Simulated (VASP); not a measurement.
Here is the system:

```xyz
2
Lattice="0.0000 2.4401 2.4401 2.4401 0.0000 2.4401 2.4401 2.4401 0.0000" Properties=species:S:1:pos:R:3 pbc="T T T"
Ag     0.0000     0.0000     0.0000
F      2.4401     2.4401     2.4401
```

Calculation: PBEsol GGA, VASP's PBE PAW potentials (set 64) (plane waves; VASP). Run with 620 eV cut-off, 13×13×13 Γ-centred mesh, first-order Methfessel-Paxton smearing of 0.10 eV, potentials Ag F.

Energy and stress use the plane-wave basis of the starting cell.

Question: The ions, cell shape and volume at an external pressure of 5.0 GPa are relaxed. Which structure does the run end with?

Answer: 
```xyz
2
Lattice="0.0000 2.3949 2.3949 2.3949 0.0000 2.3949 2.3949 2.3949 0.0000" Properties=species:S:1:pos:R:3 pbc="T T T"
Ag     0.0000     0.0000     0.0000
F      2.3949     2.3949     2.3949
```
Space group Fm-3m (225), at a tolerance of 0.03 Å.

Question: How do energy and volume change from the first to the last step?

Answer: The energy (σ→0) changes by +11.5 meV/atom and the volume by -5.5 %, in 3 ionic steps.

```tsv
step	E(σ→0) (eV)	max force (eV/Å)	pressure (GPa)	volume (Å³)
1	-6.9568	0.000	-0.05	29.06
2	-6.9232	0.000	6.18	27.17
3	-6.9337	0.000	5.07	27.47
```

The structure was generated: AgF was put into the rock salt type (Fm-3m), which need not be its known phase. This run relaxes it under an external pressure of 5 GPa. Symmetry was kept, so distortions that lower it aren't found.
